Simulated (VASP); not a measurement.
# SbAs (zincblende type) (F-43m) in VASP: further runs

SbAs (zincblende type) is run at these levels: PBEsol; tasks: single point.

Program: VASP 6.6.1. These are calculated values, not measurements. Logs are shortened: lines on timing, memory, paths and dates and some standing lists are left out, and cuts for length are marked.

### 1 The cell of the first run

The structure is cubic, space group F-43m (No. 216). Conventional cell: a = 4.927 Å, b = 4.927 Å, c = 4.927 Å, α = 90.00°, β = 90.00°, γ = 90.00°. Sb (site symmetry -43m) has 4 As at 2.13 Å within 2.8 Å. As (site symmetry -43m) has 4 Sb at 2.13 Å within 2.8 Å.

### 2 Single point, PBEsol (volume scaled by 0.45)

The input, INCAR:

```
SYSTEM = SbAs
  PREC = Accurate
  ENCUT = 520
  EDIFF = 1E-7
  ISMEAR = -1
  SIGMA = 0.1
  LREAL = .FALSE.
  LASPH = .TRUE.
  NELM = 100
  ALGO = Normal
  ISIF = 2
  LWAVE = .FALSE.
  LCHARG = .TRUE.
  GGA = PS
  LELF = .TRUE.
  LVHAR = .TRUE.
  NBANDS = 12
```

The input, KPOINTS:

```
Automatic mesh
0
G
  12 12 12
  0 0 0
```

The input, POSCAR:

```
SbAs
1.0
    0.0000000000      2.4634158896      2.4634158896
    2.4634158896      0.0000000000      2.4634158896
    2.4634158896      2.4634158896      0.0000000000
Sb As
1 1
Direct
    0.0000000000      0.0000000000      0.0000000000
    0.2500000000      0.2500000000      0.2500000000
```

Potentials or basis: VASP PAW PBE potentials, release 64 (Sb, As).

On the command line:

```bash
$ cat potpaw_PBE.64/Sb/POTCAR potpaw_PBE.64/As/POTCAR > POTCAR
$ mpirun -np 1 vasp_std > vasp.out
```

OUTCAR:

```text
SYSTEM = SbAs
   PREC = Accurate
   ENCUT = 520
   EDIFF = 1E-7
   ISMEAR = -1
   LREAL = .FALSE.
   LASPH = .TRUE.
   NELM = 100
   ISIF = 2
   GGA = PS

 ion  position               nearest neighbor table
   1  0.000  0.000  0.000-   2 2.13   2 2.13   2 2.13   2 2.13
   2  0.250  0.250  0.250-   1 2.13   1 2.13   1 2.13   1 2.13

  LATTYP: Found a face centered cubic cell.
 ALAT       =     4.9268317792

  Lattice vectors:

 A1 = (   0.0000000000,   2.4634158896,   2.4634158896)
 A2 = (   2.4634158896,   0.0000000000,   2.4634158896)
 A3 = (   2.4634158896,   2.4634158896,   0.0000000000)

Analysis of symmetry for initial positions (statically):
=====================================================================
 Subroutine PRICEL returns:
 Original cell was already a primitive cell.

 Routine SETGRP: Setting up the symmetry group for a
 face centered cubic supercell.

 Subroutine GETGRP returns: Found 24 space group operations
 (whereof 24 operations were pure point group operations)
 out of a pool of 48 trial point group operations.

The static configuration has the point symmetry T_d .

Analysis of symmetry for dynamics (positions and initial velocities):
=====================================================================
 Subroutine PRICEL returns:
 Original cell was already a primitive cell.

 Routine SETGRP: Setting up the symmetry group for a
 face centered cubic supercell.

 Subroutine GETGRP returns: Found 24 space group operations
 (whereof 24 operations were pure point group operations)
 out of a pool of 48 trial point group operations.

The dynamic configuration has the point symmetry T_d .

 Subroutine INISYM returns: Found 24 space group operations
 (whereof 24 operations are pure point group operations),
 and found     1 'primitive' translations

----------------------------------------------------------------------------------------

                                     Primitive cell

  volume of cell :      29.8981

  direct lattice vectors                    reciprocal lattice vectors
     0.000000000  2.463415890  2.463415890    -0.202970194  0.202970194  0.202970194
     2.463415890  0.000000000  2.463415890     0.202970194 -0.202970194  0.202970194
     2.463415890  2.463415890  0.000000000     0.202970194  0.202970194 -0.202970194

  length of vectors
     3.483796161  3.483796161  3.483796161     0.351554688  0.351554688  0.351554688

  position of ions in fractional coordinates (direct lattice)
     0.000000000  0.000000000  0.000000000
     0.250000000  0.250000000  0.250000000

  ion indices of the primitive-cell ions
   primitive index   ion index
                 1           1
                 2           2

----------------------------------------------------------------------------------------

 KPOINTS: Automatic mesh

Automatic generation of k-mesh.
 Grid dimensions read from file:
 generate k-points for:   12   12   12

 Generating k-lattice:

  Cartesian coordinates                     Fractional coordinates (reciprocal lattice)
    -0.016914183  0.016914183  0.016914183     0.083333333  0.000000000  0.000000000
     0.016914183 -0.016914183  0.016914183     0.000000000  0.083333333  0.000000000
     0.016914183  0.016914183 -0.016914183     0.000000000  0.000000000  0.083333333

  Length of vectors
     0.029296224  0.029296224  0.029296224

  Shift w.r.t. Gamma in fractional coordinates (k-lattice)
     0.000000000  0.000000000  0.000000000

 Subroutine IBZKPT returns following result:
 ===========================================

 Found     72 irreducible k-points:

 Following reciprocal coordinates:
            Coordinates               Weight
  0.000000  0.000000  0.000000      1.000000
  0.083333  0.000000  0.000000      8.000000
  0.166667  0.000000  0.000000      8.000000
  0.250000  0.000000  0.000000      8.000000
  0.333333  0.000000  0.000000      8.000000
  0.416667  0.000000  0.000000      8.000000
[... 16 lines left out ...]
  0.500000  0.166667  0.000000     24.000000
 -0.416667  0.166667  0.000000     24.000000
 [... further k-points ...]
   k-points           NKPTS =     72   k-points in BZ     NKDIM =     72   number of bands    NBANDS=     12
   number of dos      NEDOS =    301   number of ions     NIONS =      2
   total plane-waves  NPLWV =  21952
   dimension x,y,z NGX =    28 NGY =   28 NGZ =   28
   dimension x,y,z NGXF=    56 NGYF=   56 NGZF=   56
   ions per type =               1   1
   NGX,Y,Z   is equivalent  to a cutoff of  13.36, 13.36, 13.36 a.u.
   NGXF,Y,Z  is equivalent  to a cutoff of  26.72, 26.72, 26.72 a.u.
 SYSTEM =  SbAs
   PREC   = accura    normal or accurate (medium, high low for compatibility)
   ISTART =      0    job   : 0-new  1-cont  2-samecut
   ICHARG =      2    charge: 1-file 2-atom 10-const
   ISPIN  =      1    spin polarized calculation?
   LNONCOLLINEAR =      F non collinear calculations
   LSORBIT =      F    spin-orbit coupling
   LASPH  =      T    aspherical Exc in radial PAW
   ENCUT  =  520.0 eV  38.22 Ry    6.18 a.u.   6.48  6.48  6.48*2*pi/ulx,y,z
   NELM   =    100;   NELMIN=  2; NELMDL= -5     # of ELM steps
   EDIFF  = 0.1E-06   stopping-criterion for ELM
   LREAL  =      F    real-space projection
   EDIFFG = 0.1E-05   stopping-criterion for IOM
   NSW    =      0    number of steps for IOM
   IBRION =     -1    ionic relax: 0-MD 1-quasi-New 2-CG
   NFREE  =      0    steps in history (QN), initial steepest desc. (CG)
   ISIF   =      2    stress and relaxation
   ISYM   =      2    0-nonsym 1-usesym 2-fastsym
   POTIM  = 0.5000    time-step for ionic-motion
   TEBEG  =    0.0;   TEEND  =   0.0 temperature during run
   PSTRESS=    0.0 pullay stress
   NELECT =      10.0000    total number of electrons
   NUPDOWN=      -1.0000    fix difference up-down
   EMIN   =  10.00;   EMAX   =-10.00  energy-range for DOS
   EFERMI =   0.00;   METHOD = LEGACY
   ISMEAR =    -1;   SIGMA  =   0.10  broadening in eV -4-tet -1-fermi 0-gaus
   EFERMI_NEDOS =   21; number of points for ismear=-14 and -15
   IALGO  =     38    algorithm
   IMIX   =      4    mixing-type and parameters
     AMIX     =   0.40;   BMIX     =  1.00
     AMIX_MAG =   1.60;   BMIX_MAG =  1.00
  volume/ion in A,a.u.               =      14.95       100.88
  Fermi-wavevector in a.u.,A,eV,Ry     =   1.136389  2.147464 17.570297  1.291380
  Thomas-Fermi vector in A             =   2.273094
   LORBIT       =      0    0 simple, 1 ext, 2 COOP (PROOUT), +10 PAW based schemes
   GGA     = PS    functional components
   LHFCALC =     F    Hartree Fock is set to
   AEXX    =    0.0000 exact exchange contribution
   IVDW    =     0    specifies the selected vdW correction
   LEPSILON=     F    determine dielectric tensor
   LRPA    =     F    only Hartree local field effects (RPA)
 non-spin polarized calculation
  energy-cutoff  :      520.00
  volume of cell :       29.90
 maximum number of plane-waves:       821
 NGX is ok and might be reduce to    28
   NGX = 13   NGY = 13   NGZ = 13

 number of electron      10.0000000 magnetization

 Free energy of the ion-electron system (eV)
  ---------------------------------------------------
  ext. energy  EPLUGINS =         0.00000000
  ---------------------------------------------------
  free energy    TOTEN  =         1.37068822 eV

  energy without entropy =        1.40235252  energy(sigma->0) =        1.38652037

 E-fermi :  15.0705     XC(G=0): -12.2230

 val. band max:       15.0650635624   @ k =   0.0833   0.0000   0.0000
 cond. band min:      15.1140834924   @ k =   0.2500   0.2500   0.0000
 fundamental gap:      0.0490199301
 Fermi energy:        15.0704591588

 k-point     1 :       0.0000    0.0000    0.0000
  band No.  band energies     occupation
      1      -5.9967      2.00000
      2      11.5222      2.00000
      3      11.5222      2.00000
      4      11.5222      2.00000
      5      14.7148      1.94454
      6      14.7148      1.94454
      7      14.7148      1.94454
      8      14.8360      1.82505
      9      20.5686      0.00000
     10      22.6577      0.00000
     11      22.6577      0.00000
     12      23.2199      0.00000

 k-point     2 :       0.0833    0.0000    0.0000
  band No.  band energies     occupation
      1      -5.8707      2.00000
      2      10.1172      2.00000
      3      11.2325      2.00000
      4      11.2325      2.00000
      5      14.6014      1.98180
      6      15.0651      1.02697
      7      15.0651      1.02697
      8      15.9983      0.00019
      9      21.1491      0.00000
     10      21.6494      0.00000
     11      21.6494      0.00000
     12      22.9305      0.00000

 k-point     3 :       0.1667    0.0000    0.0000
  band No.  band energies     occupation
      1      -5.4955      2.00000
      2       7.8004      2.00000
      3      10.6414      2.00000
      4      10.6414      2.00000
      5      14.2887      1.99920
      6      15.7434      0.00239
      7      15.7434      0.00239
      8      17.7323      0.00000
      9      20.9142      0.00000
     10      20.9142      0.00000
     11      21.4820      0.00000
     12      23.7520      0.00000
[... 286 lines left out ...]
 k-point    23 :       0.5000    0.1667    0.0000
  band No.  band energies     occupation
      1      -2.4994      2.00000
      2       1.6083      2.00000
      3       6.9860      2.00000
      4       8.2853      2.00000
      5      13.9671      1.99997
      6      16.8070      0.00000
      7      17.7382      0.00000
      8      19.6141      0.00000
      9      22.1475      0.00000
     10      24.7459      0.00000
     11      25.3804      0.00000
     12      26.6365      0.00000

 k-point    24 :      -0.4167    0.1667    0.0000
  band No.  band energies     occupation
      1      -2.3343      2.00000
      2       1.3729      2.00000
      3       6.6474      2.00000
      4       8.5852      2.00000
      5      14.1911      1.99970
      6      16.7016      0.00000
      7      17.3738      0.00000
      8      20.9533      0.00000
      9      22.4615      0.00000
     10      22.9273      0.00000
     11      24.0386      0.00000
     12      28.3090      0.00000

 [... further k-points ...]
[... 5 lines left out ...]
  --------------------------------------------------------------------------------------
  -------------------------------------------------------------------------------------
  Total       34.0900082     34.0900082     34.0900082      0.0000000      0.0000000     -0.0000000
  in kB     1826.8146147   1826.8146147   1826.8146147      0.0000000      0.0000000     -0.0000000
  external PRESSURE =    1826.8146147 kB  Pullay stress =       0.0000000 kB

 VOLUME and BASIS-vectors are now :
 -----------------------------------------------------------------------------
  energy-cutoff  :      520.00
  volume of cell :       29.90
      direct lattice vectors                 reciprocal lattice vectors
     0.000000000  2.463415890  2.463415890    -0.202970194  0.202970194  0.202970194
     2.463415890  0.000000000  2.463415890     0.202970194 -0.202970194  0.202970194
     2.463415890  2.463415890  0.000000000     0.202970194  0.202970194 -0.202970194

 POSITION                                       TOTAL-FORCE (eV/Angst)
 -----------------------------------------------------------------------------------
      0.00000      0.00000      0.00000         0.000000      0.000000      0.000000
      1.23171      1.23171      1.23171        -0.000000     -0.000000     -0.000000
 -----------------------------------------------------------------------------------
    total drift:                                0.000000      0.000000      0.000000

  FREE ENERGIE OF THE ION-ELECTRON SYSTEM (eV)
  ---------------------------------------------------
  free  energy   TOTEN  =         1.3706882218 eV

  energy  without entropy=        1.4023525245  energy(sigma->0) =        1.38652037
```

Wall time 42 s (1 thread of Intel Xeon Platinum 8259CL at 2.50GHz (Skylake/Cascade Lake), shared host); peak memory 0.17 GiB.

Results:

```yaml
Free_energy: 1.3707 eV
Pressure: 182.7 GPa
Band_gap_on_the_k_mesh: zero (band 5 reaches 16.36 eV, above the bottom of band 6 at 12.61 eV)
```

Caveat: the PAW data sets were made with another functional, which shifts forces and pressure a little; spin-orbit coupling is left out, which moves the levels of the heavy elements.

[end of part 1 of 2]
